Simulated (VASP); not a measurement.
All values below come from PBE GGA, VASP's PBE PAW potentials (set 64) (plane waves; VASP).

Input for VASP

File KPOINTS:
```
Automatic mesh
0
Gamma
1 1 1
0 0 0
```

POSCAR:
```
Cd31Te32
1.0
 13.2498873591   0.0000000000   0.0000000000
  0.0000000000  13.2498873591   0.0000000000
  0.0000000000   0.0000000000  13.2498873591
Cd Te
31 32
Cart
  6.6249436796   0.0000000000   0.0000000000
  9.9374155193   3.3124718398   0.0000000000
  9.9374155193   0.0000000000   3.3124718398
  0.0000000000   0.0000000000   0.0000000000
  3.3124718398   3.3124718398   0.0000000000
  6.6249436796   6.6249436796   0.0000000000
  9.9374155193   9.9374155193   0.0000000000
  3.3124718398   0.0000000000   3.3124718398
  6.6249436796   3.3124718398   3.3124718398
  9.9374155193   6.6249436796   3.3124718398
  6.6249436796   0.0000000000   6.6249436796
  9.9374155193   3.3124718398   6.6249436796
  9.9374155193   0.0000000000   9.9374155193
  0.0000000000   6.6249436796   0.0000000000
  3.3124718398   9.9374155193   0.0000000000
  0.0000000000   3.3124718398   3.3124718398
  3.3124718398   6.6249436796   3.3124718398
  6.6249436796   9.9374155193   3.3124718398
  0.0000000000   0.0000000000   6.6249436796
  3.3124718398   3.3124718398   6.6249436796
  9.9374155193   9.9374155193   6.6249436796
  3.3124718398   0.0000000000   9.9374155193
  6.6249436796   3.3124718398   9.9374155193
  9.9374155193   6.6249436796   9.9374155193
  0.0000000000   9.9374155193   3.3124718398
  0.0000000000   6.6249436796   6.6249436796
  3.3124718398   9.9374155193   6.6249436796
  0.0000000000   3.3124718398   9.9374155193
  3.3124718398   6.6249436796   9.9374155193
  6.6249436796   9.9374155193   9.9374155193
  0.0000000000   9.9374155193   9.9374155193
  8.2811795994   1.6562359199   1.6562359199
 11.5936514392   4.9687077597   1.6562359199
 11.5936514392   1.6562359199   4.9687077597
  1.6562359199   1.6562359199   1.6562359199
  4.9687077597   4.9687077597   1.6562359199
  8.2811795994   8.2811795994   1.6562359199
 11.5936514392  11.5936514392   1.6562359199
  4.9687077597   1.6562359199   4.9687077597
  8.2859495589   5.0164868535   5.0093319143
 11.5936514392   8.2811795994   4.9687077597
  8.2811795994   1.6562359199   8.2811795994
 11.5936514392   4.9687077597   8.2811795994
 11.5936514392   1.6562359199  11.5936514392
  1.6562359199   8.2811795994   1.6562359199
  4.9687077597  11.5936514392   1.6562359199
  1.6562359199   4.9687077597   4.9687077597
  4.9795196677   8.3006966835   4.9728284746
  8.2811795994  11.5936514392   4.9687077597
  1.6562359199   1.6562359199   8.2811795994
  4.9811229041   5.0165928526   8.2981129555
  8.2757471456   8.2530103389   8.3206112642
 11.5936514392  11.5936514392   8.2811795994
  4.9687077597   1.6562359199  11.5936514392
  8.2811795994   4.9687077597  11.5936514392
 11.5936514392   8.2811795994  11.5936514392
  1.6562359199  11.5936514392   4.9687077597
  1.6562359199   8.2811795994   8.2811795994
  4.9687077597  11.5936514392   8.2811795994
  1.6562359199   4.9687077597  11.5936514392
  4.9687077597   8.2811795994  11.5936514392
  8.2811795994  11.5936514392  11.5936514392
  1.6562359199  11.5936514392  11.5936514392
```

INCAR:
```
ALGO=Fast
EDIFF=1E-5
EDIFFG=-0.03
ENCUT=400
GGA=PE
IBRION=2
ISIF=2
ISMEAR=0
ISPIN=2
ISYM=0
LASPH=.TRUE.
LCHARG=.FALSE.
LMAXMIX=4
LORBIT=10
LREAL=Auto
LWAVE=.TRUE.
MAGMOM=63*0.0476
NELECT=563.0
NELM=100
NELMIN=4
NSW=60
NUPDOWN=3
PREC=Normal
SIGMA=0.05
SYSTEM=Cd31Te32
```

POTCAR, in this order: Cd Te (PBE.64 set). Program: vasp_gam.

The resulting files:

### OSZICAR
```
...
RMM:   3    -0.150467712663E+03   -0.64074E-03   -0.70027E-03  1352   0.143E-01    0.125E-01
RMM:   4    -0.150467754854E+03   -0.42191E-04   -0.11169E-03  1362   0.553E-02    0.105E-01
RMM:   5    -0.150467738421E+03    0.16434E-04   -0.21363E-04  1290   0.250E-02    0.582E-02
RMM:   6    -0.150467743579E+03   -0.51588E-05   -0.93598E-05  1203   0.146E-02
   7 F= -.15046774E+03 E0= -.15046774E+03  d E =-.144770E-01  mag=     3.0000
       N       E                     dE             d eps       ncg     rms          rms(c)
DAV:   1    -0.150447009307E+03    0.20729E-01   -0.69015E+01  1360   0.125E+01    0.128E+00
RMM:   2    -0.150488308554E+03   -0.41299E-01   -0.46545E-01  1352   0.115E+00    0.447E-01
RMM:   3    -0.150494203333E+03   -0.58948E-02   -0.63837E-02  1353   0.428E-01    0.385E-01
RMM:   4    -0.150494597890E+03   -0.39456E-03   -0.98300E-03  1363   0.165E-01    0.326E-01
RMM:   5    -0.150494463432E+03    0.13446E-03   -0.18918E-03  1352   0.748E-02    0.182E-01
RMM:   6    -0.150494531310E+03   -0.67877E-04   -0.88262E-04  1352   0.450E-02    0.652E-02
RMM:   7    -0.150494521510E+03    0.97997E-05   -0.12979E-04  1177   0.163E-02    0.397E-02
RMM:   8    -0.150494503401E+03    0.18109E-04   -0.63965E-05  1118   0.116E-02    0.202E-02
RMM:   9    -0.150494504141E+03   -0.73996E-06   -0.33899E-05   963   0.832E-03
   8 F= -.15049450E+03 E0= -.15049450E+03  d E =-.412376E-01  mag=     3.0000
       N       E                     dE             d eps       ncg     rms          rms(c)
DAV:   1    -0.150281332121E+03    0.21317E+00   -0.27745E+02  1352   0.251E+01    0.262E+00
RMM:   2    -0.150455783418E+03   -0.17445E+00   -0.19540E+00  1352   0.247E+00    0.930E-01
RMM:   3    -0.150479248376E+03   -0.23465E-01   -0.25339E-01  1352   0.864E-01    0.792E-01
RMM:   4    -0.150481035010E+03   -0.17866E-02   -0.40420E-02  1364   0.335E-01    0.682E-01
RMM:   5    -0.150480408972E+03    0.62604E-03   -0.74930E-03  1352   0.150E-01    0.388E-01
RMM:   6    -0.150480662042E+03   -0.25307E-03   -0.38668E-03  1352   0.946E-02    0.135E-01
RMM:   7    -0.150480646195E+03    0.15847E-04   -0.52374E-04  1351   0.332E-02    0.866E-02
RMM:   8    -0.150480558334E+03    0.87862E-04   -0.36550E-04  1322   0.278E-02    0.340E-02
RMM:   9    -0.150480569417E+03   -0.11084E-04   -0.10707E-04  1236   0.156E-02    0.219E-02
RMM:  10    -0.150480566528E+03    0.28890E-05   -0.15258E-05   814   0.636E-03
   9 F= -.15048057E+03 E0= -.15048057E+03  d E =-.273000E-01  mag=     3.0000
       N       E                     dE             d eps       ncg     rms          rms(c)
DAV:   1    -0.150408085754E+03    0.72484E-01   -0.13395E+02  1352   0.175E+01    0.182E+00
RMM:   2    -0.150488003746E+03   -0.79918E-01   -0.89648E-01  1352   0.163E+00    0.615E-01
RMM:   3    -0.150499198289E+03   -0.11195E-01   -0.11990E-01  1352   0.594E-01    0.543E-01
RMM:   4    -0.150499914209E+03   -0.71592E-03   -0.19017E-02  1366   0.229E-01    0.444E-01
RMM:   5    -0.150499681708E+03    0.23250E-03   -0.40636E-03  1352   0.107E-01    0.196E-01
RMM:   6    -0.150499854114E+03   -0.17241E-03   -0.11962E-03  1362   0.530E-02    0.787E-02
RMM:   7    -0.150499833247E+03    0.20867E-04   -0.20039E-04  1249   0.202E-02    0.482E-02
RMM:   8    -0.150499807109E+03    0.26138E-04   -0.13905E-04  1226   0.168E-02    0.209E-02
RMM:   9    -0.150499812485E+03   -0.53761E-05   -0.37510E-05   988   0.919E-03
  10 F= -.15049981E+03 E0= -.15049981E+03  d E =-.465459E-01  mag=     3.0000
       N       E                     dE             d eps       ncg     rms          rms(c)
DAV:   1    -0.150506777009E+03   -0.69699E-02   -0.84931E+00  1392   0.463E+00    0.613E-01
RMM:   2    -0.150514558162E+03   -0.77812E-02   -0.87174E-02  1352   0.446E-01    0.199E-01
RMM:   3    -0.150515751942E+03   -0.11938E-02   -0.12159E-02  1360   0.171E-01    0.184E-01
RMM:   4    -0.150515801844E+03   -0.49901E-04   -0.13609E-03  1357   0.636E-02    0.154E-01
RMM:   5    -0.150515764790E+03    0.37054E-04   -0.35130E-04  1354   0.305E-02    0.790E-02
RMM:   6    -0.150515773156E+03   -0.83669E-05   -0.14184E-04  1294   0.174E-02    0.247E-02
RMM:   7    -0.150515771163E+03    0.19932E-05   -0.19277E-05   846   0.621E-03
  11 F= -.15051577E+03 E0= -.15051577E+03  d E =-.159587E-01  mag=     3.0000
       N       E                     dE             d eps       ncg     rms          rms(c)
DAV:   1    -0.150450007685E+03    0.65765E-01   -0.76442E+01  1352   0.139E+01    0.179E+00
RMM:   2    -0.150521313370E+03   -0.71306E-01   -0.80580E-01  1352   0.136E+00    0.604E-01
RMM:   3    -0.150532400777E+03   -0.11087E-01   -0.11213E-01  1360   0.514E-01    0.548E-01
RMM:   4    -0.150532902034E+03   -0.50126E-03   -0.12598E-02  1362   0.192E-01    0.467E-01
RMM:   5    -0.150532585907E+03    0.31613E-03   -0.29087E-03  1352   0.894E-02    0.255E-01
RMM:   6    -0.150532664188E+03   -0.78282E-04   -0.13860E-03  1362   0.535E-02    0.842E-02
RMM:   7    -0.150532671622E+03   -0.74340E-05   -0.16112E-04  1165   0.191E-02    0.512E-02
RMM:   8    -0.150532651428E+03    0.20195E-04   -0.12106E-04  1270   0.153E-02    0.238E-02
RMM:   9    -0.150532654839E+03   -0.34115E-05   -0.28634E-05   894   0.821E-03
  12 F= -.15053265E+03 E0= -.15053265E+03  d E =-.328424E-01  mag=     3.0000
       N       E                     dE             d eps       ncg     rms          rms(c)
DAV:   1    -0.150531251841E+03    0.13996E-02   -0.19630E+00  1424   0.222E+00    0.313E-01
RMM:   2    -0.150533027046E+03   -0.17752E-02   -0.20095E-02  1352   0.213E-01    0.923E-02
RMM:   3    -0.150533308369E+03   -0.28132E-03   -0.27940E-03  1360   0.818E-02    0.874E-02
RMM:   4    -0.150533321948E+03   -0.13579E-04   -0.30890E-04  1357   0.304E-02    0.713E-02
RMM:   5    -0.150533317274E+03    0.46739E-05   -0.79812E-05  1124   0.145E-02
  13 F= -.15053332E+03 E0= -.15053332E+03  d E =-.335048E-01  mag=     3.0000
       N       E                     dE             d eps       ncg     rms          rms(c)
DAV:   1    -0.150532976034E+03    0.34591E-03   -0.69560E+00  1376   0.421E+00    0.562E-01
RMM:   2    -0.150538388783E+03   -0.54127E-02   -0.62502E-02  1352   0.405E-01    0.150E-01
RMM:   3    -0.150539237384E+03   -0.84860E-03   -0.88006E-03  1360   0.155E-01    0.139E-01
RMM:   4    -0.150539275398E+03   -0.38013E-04   -0.10500E-03  1357   0.580E-02    0.116E-01
RMM:   5    -0.150539249765E+03    0.25633E-04   -0.25355E-04  1351   0.277E-02    0.556E-02
RMM:   6    -0.150539255880E+03   -0.61159E-05   -0.95981E-05  1245   0.155E-02
  14 F= -.15053926E+03 E0= -.15053926E+03  d E =-.593861E-02  mag=     3.0000
       N       E                     dE             d eps       ncg     rms          rms(c)
DAV:   1    -0.150536756720E+03    0.24930E-02   -0.39444E+00  1408   0.317E+00    0.421E-01
RMM:   2    -0.150539807227E+03   -0.30505E-02   -0.35714E-02  1352   0.306E-01    0.118E-01
RMM:   3    -0.150540294654E+03   -0.48743E-03   -0.49862E-03  1356   0.118E-01    0.106E-01
RMM:   4    -0.150540328787E+03   -0.34133E-04   -0.69605E-04  1361   0.450E-02    0.879E-02
RMM:   5    -0.150540320439E+03    0.83475E-05   -0.13418E-04  1311   0.205E-02    0.483E-02
RMM:   6    -0.150540323388E+03   -0.29489E-05   -0.63288E-05  1111   0.125E-02
  15 F= -.15054032E+03 E0= -.15054032E+03  d E =-.700611E-02  mag=     3.0000
       N       E                     dE             d eps       ncg     rms          rms(c)
DAV:   1    -0.150540069808E+03    0.25063E-03   -0.25886E+00  1392   0.251E+00    0.334E-01
RMM:   2    -0.150541940902E+03   -0.18711E-02   -0.21613E-02  1352   0.249E-01    0.813E-02
RMM:   3    -0.150542223837E+03   -0.28293E-03   -0.29566E-03  1352   0.956E-02    0.734E-02
RMM:   4    -0.150542246267E+03   -0.22429E-04   -0.44613E-04  1357   0.372E-02    0.566E-02
RMM:   5    -0.150542247941E+03   -0.16743E-05   -0.11466E-04  1227   0.180E-02    0.209E-02
RMM:   6    -0.150542251178E+03   -0.32368E-05   -0.23926E-05   873   0.752E-03
  16 F= -.15054225E+03 E0= -.15054225E+03  d E =-.192779E-02  mag=     3.0000
```

### OUTCAR
```
------------------------ aborting loop because EDIFF is reached ----------------------------------------
  FORCE on cell =-STRESS in cart. coord.  units (eV):
  Direction    XX          YY          ZZ          XY          YZ          ZX
  --------------------------------------------------------------------------------------
  Total      -16.1354916    -16.1431322    -16.1352037      0.0872316      0.0355691      0.0406709
  in kB      -11.1136375    -11.1189001    -11.1134392      0.0600825      0.0244989      0.0280129
  external PRESSURE =     -11.1153256 kB  Pullay stress =       0.0000000 kB
  volume of cell :     2326.14
      direct lattice vectors                 reciprocal lattice vectors
    13.249887359  0.000000000  0.000000000     0.075472340  0.000000000  0.000000000
     0.000000000 13.249887359  0.000000000     0.000000000  0.075472340  0.000000000
     0.000000000  0.000000000 13.249887359     0.000000000  0.000000000  0.075472340
  FREE ENERGIE OF THE ION-ELECTRON SYSTEM (eV)
  ---------------------------------------------------
  free  energy   TOTEN  =      -150.5422511778 eV

  energy  without entropy=     -150.5422511514  energy(sigma->0) =     -150.54225116

 total charge

# of ion       s       p       d       tot
------------------------------------------
    1        0.456   0.279   9.527  10.262
    2        0.454   0.281   9.528  10.263
    3        0.454   0.281   9.528  10.263
    4        0.453   0.282   9.528  10.264
    5        0.454   0.281   9.528  10.263
    6        0.452   0.281   9.529  10.262
    7        0.454   0.281   9.528  10.263
    8        0.454   0.281   9.528  10.263
    9        0.456   0.278   9.527  10.260
   10        0.455   0.277   9.527  10.259
   11        0.452   0.282   9.528  10.263
   12        0.455   0.277   9.527  10.259
   13        0.454   0.281   9.528  10.263
   14        0.456   0.279   9.527  10.262
   15        0.454   0.281   9.528  10.263
   16        0.454   0.281   9.528  10.263
   17        0.456   0.278   9.527  10.260
   18        0.455   0.277   9.527  10.260
   19        0.456   0.279   9.527  10.262
   20        0.456   0.278   9.527  10.260
   21        0.456   0.277   9.527  10.260
   22        0.454   0.281   9.528  10.263
   23        0.455   0.277   9.527  10.259
   24        0.455   0.277   9.527  10.259
   25        0.454   0.281   9.528  10.263
   26        0.452   0.281   9.529  10.262
   27        0.455   0.277   9.527  10.259
   28        0.454   0.281   9.528  10.263
   29        0.455   0.277   9.527  10.259
   30        0.455   0.277   9.527  10.259
   31        0.454   0.281   9.528  10.263
   32        1.351   2.023   0.017   3.391
   33        1.351   2.023   0.017   3.391
   34        1.351   2.023   0.017   3.391
   35        1.350   2.028   0.017   3.395
   36        1.350   2.027   0.016   3.392
   37        1.350   2.026   0.016   3.392
   38        1.350   2.028   0.017   3.395
   39        1.350   2.027   0.016   3.392
   40        1.369   1.977   0.016   3.362
   41        1.350   2.026   0.016   3.392
   42        1.350   2.027   0.016   3.392
   43        1.350   2.026   0.016   3.392
   44        1.350   2.028   0.017   3.395
   45        1.351   2.023   0.017   3.391
   46        1.351   2.023   0.017   3.391
   47        1.350   2.026   0.016   3.392
   48        1.369   1.978   0.016   3.363
   49        1.350   2.026   0.016   3.392
   50        1.351   2.023   0.017   3.391
   51        1.369   1.977   0.016   3.362
   52        1.369   1.977   0.016   3.362
   53        1.351   2.023   0.017   3.391
   54        1.351   2.023   0.017   3.391
   55        1.350   2.026   0.016   3.392
   56        1.351   2.023   0.017   3.391
   57        1.351   2.023   0.017   3.391
   58        1.350   2.026   0.016   3.392
   59        1.350   2.026   0.016   3.392
   60        1.351   2.023   0.017   3.391
   61        1.350   2.026   0.016   3.392
   62        1.351   2.023   0.017   3.391
   63        1.350   2.028   0.017   3.395
--------------------------------------------------
tot         57.378  73.276 295.879 426.533

 magnetization (x)

# of ion       s       p       d       tot
------------------------------------------
    1       -0.002   0.001   0.006   0.004
    2       -0.002   0.001   0.005   0.004
    3       -0.002   0.001   0.005   0.004
    4       -0.002   0.001   0.005   0.004
    5       -0.002   0.001   0.005   0.004
    6       -0.001   0.000   0.004   0.003
    7       -0.002   0.001   0.005   0.004
    8       -0.002   0.001   0.005   0.004
    9       -0.002   0.001   0.007   0.006
   10       -0.002   0.001   0.007   0.005
   11       -0.001   0.000   0.004   0.003
   12       -0.002   0.001   0.006   0.005
   13       -0.002   0.001   0.005   0.004
   14       -0.002   0.001   0.006   0.004
   15       -0.002   0.001   0.005   0.004
   16       -0.002   0.001   0.005   0.004
   17       -0.002   0.001   0.007   0.005
   18       -0.002   0.001   0.006   0.005
...
```
(Selected blocks of OUTCAR.)

**CONTCAR**
```
Cd31Te32
   1.00000000000000
    13.2498873591000006    0.0000000000000000    0.0000000000000000
     0.0000000000000000   13.2498873591000006    0.0000000000000000
     0.0000000000000000    0.0000000000000000   13.2498873591000006
  Cd              Te
    31    32
Direct
     0.4999259522779317    0.0003423030727177    0.0000702256211041
     0.7493698197348658    0.2507216290240469    0.9992934689002314
     0.7491068112065337    0.9988733587729587    0.2512010244335196
     0.0000170051779083    0.0001822046491102    0.0002189067344221
     0.2510536021957957    0.2510263308802621    0.0012670837621724
     0.5000728233736739    0.5000717987566675    0.0001189849744495
     0.7491682458687589    0.7494113461809769    0.0009397908886740
     0.2510350283693952    0.0014242944901595    0.2510380165091546
     0.5056583337505564    0.2544179595470201    0.2544809460548802
     0.7459397256497263    0.4947667502899562    0.2543208884248760
     0.5000254443789416    0.0001621666348816    0.4999736115977587
     0.7458433446131010    0.2544190018766032    0.4946180014759434
     0.7488416572227862    0.0012478146053088    0.7490710071380889
     0.0000180700334495    0.4999238874290499    0.0001378393560472
     0.2507245211367211    0.7495362101100989    0.9993108758290525
     0.0012025736512355    0.2510192099240470    0.2511674438111832
     0.2544590593695110    0.5055357876660475    0.2544352067013673
     0.4945711822228829    0.7457805729868467    0.2543509765701181
     0.9998955481926959    0.0001833605322448    0.4998029127620786
     0.2542710137235129    0.2543898301968505    0.5057851203980431
     0.7456747151177386    0.7456521775759765    0.5060141600860690
     0.2509373622903035    0.9989392560420192    0.7491607830524413
     0.4943593054680753    0.2544011640783315    0.7457539352369782
     0.7457565218364602    0.5053004806435749    0.7459392102238610
     0.9989651158369859    0.7493225999172749    0.2509714964804627
     0.9998532720249919    0.5001215328577420    0.5000675020405113
     0.2543336035435192    0.7457674999476167    0.4944504116874365
     0.9991237198350702    0.2507966943276796    0.7493594709016489
     0.2542669623370564    0.4947570790511756    0.7458521542022558
     0.5055671747740190    0.7456428998890083    0.7459449331737291
     0.0009526345663737    0.7493475927733656    0.7492160177897408
     0.6254518061622725    0.1252848793363876    0.1255070852750681
     0.8748255678258746    0.3747014614878826    0.1254558540696399
     0.8747236783668271    0.1254001844598762    0.3746677695155208
     0.1250667789733356    0.1252811114124938    0.1251440698277048
     0.3755023150919591    0.3754800425414525    0.1268274296468270
     0.6247040470802327    0.6247632864475426    0.1266700415351568
     0.8749394213873480    0.8750669676246114    0.1251896107972377
     0.3754410123160710    0.1268733655600596    0.3756190907241695
     0.6164945607044893    0.3836616745698090    0.3834894207614510
     0.8733897394578691    0.6248560149327866    0.3755910311201616
     0.6244751606433431    0.1268556093370312    0.6245030342327338
     0.8734891566626664    0.3754002867172533    0.6248082970201845
     0.8748724326682791    0.1251004963703246    0.8749944194796259
     0.1252657938669040    0.6253679564774848    0.1254114180542323
     0.3747583617529565    0.8749415427484212    0.1254420973798245
     0.1266806294665441    0.3756049606263038    0.3755998870676356
     0.3835869438389957    0.6165404734836836    0.3835731964416042
     0.6245763427190012    0.8733305546254752    0.3757592132104836
     0.1252760325671479    0.1252736653613606    0.6253197520314931
     0.3835622061850107    0.3837587739230041    0.6164004571049636
     0.6164288723450353    0.6161873466591336    0.6165155180052471
     0.8747301764272174    0.8749310148779560    0.6254347585639413
     0.3746035216047714    0.1253967826269497    0.8748062574449106
     0.6245975376255266    0.3752314113611974    0.8736355973915789
     0.8747437343003974    0.6253019435934124    0.8748024761659651
     0.1253130522014215    0.8748972134017615    0.3746414389512509
     0.1265836033093101    0.6247629156484982    0.6246366467988130
     0.3756093687513187    0.8734138334168078    0.6245629797961076
     0.1253891935261468    0.3747000488324758    0.8748211625017037
     0.3753328279613865    0.6247581557323136    0.8736161590772623
     0.6252164560503440    0.8748743188767201    0.8747982914674719
     0.1250825183794188    0.8750839121999072    0.8750541317217260
```

The cell is charged, with a uniform compensating background. The supercell is sampled at Γ alone, which is coarse: total energies, pressure and levels can be off, energies of defects by several tenths of an eV.

The cell is a supercell with a defect, built from CdTe (zinc blende): vac_Cd, charge +1. Its total moment was held at 3 μB (high spin) by NUPDOWN, so the run doesn't show whether this is the ground state; a low-spin state may lie lower.
